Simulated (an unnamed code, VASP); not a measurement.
# Cross-check of ZnGaAsSe between VASP and the unnamed code

One calculation is typed for both programs; each brings its own data sets. How far apart do they land? The cell is generated by rule, not measured, and may not be a known phase. The cell is taken from a series of runs on this material, whose earlier steps may have relaxed, scaled, displaced or heated it; both programs get it as it stands.

Method: plane waves, with VASP 6.6.1 beside it; PBEsol, in the unnamed code.

The structure was built from a prototype and need not be the compound's stable phase.

## 1. Set-up

Symmetry: Pmm2, No. 25, orthorhombic system. Conventional cell: a = 4.002 Å, b = 4.002 Å, c = 11.320 Å, α = 90.00°, β = 90.00°, γ = 90.00°. Nearest to As lie 4 Ga at 2.45 Å. Nearest to As lie 2 Zn at 2.45 Å and 2 Ga at 2.45 Å. Nearest to Ga lie 2 Se at 2.45 Å and 2 As at 2.45 Å. Nearest to Ga lie 4 As at 2.45 Å. Nearest to Se lie 4 Zn at 2.45 Å. Nearest to Se lie 2 Ga at 2.45 Å and 2 Zn at 2.45 Å. Farther neighbours and most contacts between anions are not listed.

## 2. The unnamed code: relaxation of cell and atoms, PBEsol, pair 1

The unnamed code runs on its default PAW (the set named soft_2) files.

The relaxed volume is the usual yardstick between codes: in a stiff, nearly cubic crystal its relative difference is about their pressure difference at one cell divided by the bulk modulus.

The input, input.yaml:

```yaml
crystal:
  lattice:
    - [2.83, 2.83, 0.0]
    - [-2.83, 2.83, 0.0]
    - [0.0, 0.0, 11.32]
  atoms:
    - { symbol: As, position: [0.5, 0.0, 0.125] }
    - { symbol: As, position: [1.0, 0.5, 0.375] }
    - { symbol: Ga, position: [0.0, 0.0, 0.0] }
    - { symbol: Ga, position: [0.5, 0.5, 0.25] }
    - { symbol: Se, position: [0.5, 0.0, 0.625] }
    - { symbol: Se, position: [1.0, 0.5, 0.875] }
    - { symbol: Zn, position: [0.0, 0.0, 0.5] }
    - { symbol: Zn, position: [0.5, 0.5, 0.75] }
kpoints:
  mp_grid: { grid: [6, 6, 2] }
hamiltonian:
  xc: pbesol
scf:
  occupations: { method: gaussian, width: 0.1 }
output:
  forces: true
  stress: true
  eigenvalues: true
relax:
  adjacent_minimum: "off"
  f_tol: 0.05
  max_steps: 80
  cell: { stress_tol: 0.5 }
```

Run with:

```
$ dft run input.yaml --threads 4 --pin off --max-ram 14336MiB --backend cpu --events-out ev --progress --plain --runs-dir out
```

Numbers of over 12 decimals in the logs are rounded to 6 here.

Log:

```text
The last accepted step is kept in <dir> (removed where the run ends without a failure and the disk answers)
Engine: dft, aarch64-unknown-linux-gnu
Pseudopotentials: kind: paw
Pseudopotential: As, paw, valence charge 15, recommended cutoff 420 eV (normal), As.paw
Pseudopotential: Ga, paw, valence charge 13, recommended cutoff 420 eV (normal), Ga.paw
Pseudopotential: Se, paw, valence charge 16, recommended cutoff 420 eV (normal), Se.paw
Pseudopotential: Zn, paw, valence charge 12, recommended cutoff 420 eV (normal), Zn.paw
Functional definition: PBEsol
  exchange = pbesol_x
  correlation = pbesol_c
Crystal: 8 atoms, lattice volume = 181.321 Å³
Basis set: ecut = 420 eV, 3549 PW (Γ), exchange–correlation on 54×54×160 points (8 copies of the dense FFT grid, shifted against one another)
Bands: 68, of which v1, the nominal top of the filled ones, is band 56 counted from 1 (55 counted from 0)
Symmetry: 4 space group operations
Space group: Pmm2 (ITA 25), of the structure as read, at distance tolerance 5.7e-5 Å
k-points: 32 of 72
Non-local potential: As, projectors of the file, l = 0: 2, l = 1: 2, l = 2: 3, l = 3: 1
Non-local potential: Ga, projectors of the file, l = 0: 2, l = 1: 2, l = 2: 3, l = 3: 1
Non-local potential: Se, projectors of the file, l = 0: 2, l = 1: 2, l = 2: 3, l = 3: 1
Non-local potential: Zn, projectors of the file, l = 0: 2, l = 1: 2, l = 2: 3, l = 3: 1
PAW form: soft (Blöchl's): semilocal exchange-correlation on the pseudo side does not see the compensation charge
PAW frozen core: As, regenerated for the run's functional, and the local potential with it (the file was generated under x = pbe(κ = 0.804, μ = 0.219515), c = pbe(β = 0.066725))
PAW frozen core: Ga, regenerated for the run's functional, and the local potential with it (the file was generated under x = pbe(κ = 0.804, μ = 0.219515), c = pbe(β = 0.066725))
PAW frozen core: Se, regenerated for the run's functional, and the local potential with it (the file was generated under x = pbe(κ = 0.804, μ = 0.219515), c = pbe(β = 0.066725))
PAW frozen core: Zn, regenerated for the run's functional, and the local potential with it (the file was generated under x = pbe(κ = 0.804, μ = 0.219515), c = pbe(β = 0.066725))
PAW one-centre angular grid: As, 590 points (default); XC on 64 Gauss nodes
PAW one-centre angular grid: Ga, 590 points (default); XC on 64 Gauss nodes
PAW one-centre angular grid: Se, 590 points (default); XC on 64 Gauss nodes
PAW one-centre angular grid: Zn, 590 points (default); XC on 64 Gauss nodes
Initial density: superposition of atomic densities (neutral atoms: chi_scale 0, normalization atom), corrected by the library's trained network
Initial wavefunctions: pseudopotential atomic-orbital guess
Functional: x = pbesol(κ = 0.804, μ = 0.123457), c = pbesol(β = 0.046)
SCF iter   1: F=—  HF=-34526.069544 eV  |F-HF|=—  |Δ(HF+E_count)|=         —  Δρ=3.53e-3  dr2=3.22e-2  ethr=1.77e-3  ⟨swp⟩=5.8  Hψ=8391  notcnv=0  defer=13
preconditioner: auto → LDOS  [insulator: Δε(μ)=0.150 eV  Ē_g=12.744 eV  σ=0.100 eV  W_gap=0.67  n_scr=56 (ndim 8)  ℏωp=23.4 eV  f_vac=0.097  D(μ)=0.70/eV (n_scr^D=2)  ε∞_Penn≈4.4  β→1.0]
SCF iter   2: F=—  HF=-34526.071388 eV  |F-HF|=—  |Δ(HF+E_count)|=   1.84e-3  Δρ=3.92e-3  dr2=3.05e-2  ethr=2.87e-5  ⟨swp⟩=2.0  Hψ=4526  notcnv=0  defer=177
SCF iter   3: F=—  HF=-34526.061097 eV  |F-HF|=—  |Δ(HF+E_count)|=   1.03e-2  Δρ=1.91e-3  dr2=6.12e-3  ethr=2.73e-5  ⟨swp⟩=2.0  Hψ=3600  notcnv=0  defer=177
SCF iter   4: F=—  HF=-34526.058654 eV  |F-HF|=—  |Δ(HF+E_count)|=   2.44e-3  Δρ=2.31e-4  dr2=1.73e-4  ethr=5.47e-6  ⟨swp⟩=2.0  Hψ=3175  notcnv=0  defer=17
SCF iter   5: F=—  HF=-34526.058585 eV  |F-HF|=—  |Δ(HF+E_count)|=   6.86e-5  Δρ=8.83e-5  dr2=2.06e-5  ethr=1.55e-7  ⟨swp⟩=2.0  Hψ=3790  notcnv=0  defer=17
SCF iter   6: F=—  HF=-34526.058572 eV  |F-HF|=—  |Δ(HF+E_count)|=   1.34e-5  Δρ=3.14e-5  dr2=1.79e-6  ethr=1.84e-8  ⟨swp⟩=2.0  Hψ=2724  notcnv=0  defer=17
SCF iter   7: F=—  HF=-34526.058572 eV  |F-HF|=—  |Δ(HF+E_count)|=   1.08e-7  Δρ=7.97e-6  dr2=1.01e-7  ethr=1.60e-9  ⟨swp⟩=2.0  Hψ=2695  notcnv=0  defer=17
SCF iter   8: F=-34526.058572 eV  HF=-34526.058572 eV  |F-HF|=8.85e-9  |Δ(HF+E_count)|=   4.19e-8  Δρ=2.97e-6  dr2=1.80e-8  ethr=8.93e-11  ⟨swp⟩=8.8  Hψ=9386  notcnv=0
SCF 1 converged in 8 iterations: F = -34526.058572 eV  dr2 = 1.80e-8
  greatest PAW one-centre occupation: 1.000 electrons in one spin orbital (limit 2), on the Se atom at site 5 (counted from 0), in its partial waves of l = 2
relax step   1: F+E_penalty+E_count = -34526.05857199 eV  Δ(F+E_penalty+E_count) = +0.000e0 eV  max|allowed force component| = 9.244e-1 eV/Å  Δτ_max = 0.0000 Å  P = +0.054 GPa  Ω = 181.321 Å³  (8 SCF iters, dr2 threshold 1.00e-7 eV, accepted)
[...]
relax step   4: F+E_penalty+E_count = -34526.17289422 eV  Δ(F+E_penalty+E_count) = -4.773e-4 eV  max|allowed force component| = 1.539e-2 eV/Å  Δτ_max = 0.0074 Å  P = -0.007 GPa  Ω = 181.447 Å³  energy of the carried Pulay correction = -3.102e-5 eV  (6 SCF iters, dr2 threshold 1.61e-7 eV, accepted)
[...]
relax step   5: F+E_penalty+E_count = -34526.17292539 eV  Δ(F+E_penalty+E_count) = -3.117e-5 eV  max|allowed force component| = 1.541e-2 eV/Å  Δτ_max = 0.0000 Å  P = -0.007 GPa  Ω = 181.447 Å³  stress off target by 4.39e-2 GPa  SCF on the basis re-selected at this cell (its energy is not comparable with the rows above)  (4 SCF iters)
basis re-selected at this cell: Δ(F+E_penalty+E_count) = -3.117e-5 eV, ΔP = +0.000 GPa vs the last step (what re-selecting the basis moved, of the pressure what is left beyond the Pulay correction that the steps carried, after the strain that the cell walked since its last selection, with what the two solves' SCF thresholds leave and, on support functions, any second-order correction that the steps lacked; it is no m [...]
SCF converged after 4 iterations
Free energy (F): -34526.172925 eV
Harris-Foulkes:  -34526.172925 eV  (|F-HF|=3.57e-8)
Internal energy: -34526.171905 eV  (E = F + TS)
E sigma→0 (E₀):  -34526.172415 eV
Entropy (-TS):   -0.001020 eV (-0.128 meV/atom)
Fermi energy:    7.935389 eV
--- Per-component energies (eV) ---
  E_band       = -1406.821956
  E_kinetic    = 938.777406
  E_local      = -16630.762687  (includes V_loc(G=0)·N_el)
  E_nonlocal   = -440.379412
  E_hartree    = 8008.784513
  E_xc         = -772.605825
  E_vxc        = -576.175319  (∫ρ·V_xc dr)
  E_paw        = -14801.874152  (= ΣΔE_a)
  E_vpaw       = -715.852303  (= ΣTr[D̂ρ^β])
  E_aug_tail   = -0.002088  (compensation charges beyond the density's cutoff)
  E_ewald      = -10835.380085
  E_core_change = 7.270424  (= ΣΔE_core)
  E_smearing   = -0.001020  (= −TS)
  E_closure    = -0.000000  (closes the sum)
  Σ components = -34526.172925   (vs F -34526.172925, Δ=0.00e0)
--- Forces (eV/Å), atoms counted from 1 ---
  atom   1  As     0.00000000     0.00000000     0.01053143
  atom   2  As     0.00000000     0.00000000     0.00841490
  atom   3  Ga    -0.00000000    -0.00000000    -0.01541222
  atom   4  Ga    -0.00000000    -0.00000000    -0.00924127
  atom   5  Se     0.00000000     0.00000000     0.00593064
  atom   6  Se     0.00000000     0.00000000     0.00802452
  atom   7  Zn     0.00000000     0.00000000     0.00052284
  atom   8  Zn    -0.00000000    -0.00000000    -0.00877959
  max |Σ_I F_I| component: 8.76e-6 eV/Å
--- Stress (GPa, compression-positive) ---
       -0.006734       0.037214       0.000000
        0.037214      -0.006734       0.000000
        0.000000       0.000000      -0.006892
  P = ⅓ Tr σ = -0.0068 GPa (-0.068 kbar)
--- Band table (eV; the first three rows and the last of 32) ---
  k-point 0: bands = [... 52 lower, 5.9315, 7.3085, 7.3811, 7.8273, 8.0121, 9.1114, 9.3108, 10.2472, ... 8 higher]
  k-point 1: bands = [... 52 lower, 6.3023, 6.5555, 7.0755, 7.6413, 8.9476, 9.1844, 9.6257, 9.9830, ... 8 higher]
  k-point 2: bands = [... 52 lower, 6.0339, 6.4117, 6.8502, 7.3008, 9.2538, 9.4158, 10.4105, 10.4945, ... 8 higher]
  k-point 31: bands = [... 52 lower, 4.6070, 4.8314, 5.2154, 5.4113, 9.8956, 9.9295, 10.1760, 10.5800, ... 8 higher]
--- Relaxed structure (4 steps of the walk, 4 accepted, 1 SCFs on fresh bases) ---
  F+E_penalty+E_count = -34526.17292539 eV   max|allowed force component| = 1.541e-2 eV/Å   (the final SCF, on the basis selected at the relaxed cell)
  cell:  # Å, volume = 181.4468 Å³
    - [2.828250, 2.828250, 0]
    - [-2.853992, 2.853992, 0]
    - [0, 0, 11.239546]
  atoms:
    - { symbol: As, position: [0.5, 0, 0.126848] }
    - { symbol: As, position: [1.0, 0.500000, 0.377363] }
    - { symbol: Ga, position: [0, 0, 0.00677169] }
    - { symbol: Ga, position: [0.5, 0.5, 0.256258] }
    - { symbol: Se, position: [0.5, 0, 0.625071] }
    - { symbol: Se, position: [1.0, 0.500000, 0.873491] }
    - { symbol: Zn, position: [0, 0, 0.492007] }
    - { symbol: Zn, position: [0.5, 0.5, 0.742191] }
```

Elapsed: 60 s, on 4 threads of Arm Neoverse V1, shared host; peak memory 0.77 GiB.

The column dr2 measures how far the density is from self-consistency, as an energy; F and HF (Harris–Foulkes) agree once it is small.

(Continued in part 2 of 3.)

[Lines on the potential files, build, host, timing and source positions are cut from VASP's logs without a mark.]

[Logs are printed without paths, hosts, clocks, repeated set-up lines and the standing remarks that a program may print on its own settings, such as how far it seeks lower states.]

[Hosts, paths, dates, database ids (printed as entryN), source tags and the programs' standing remarks are cut or masked in the printed files.]

[VASP runs that did not converge can be left out without a line of their own.]
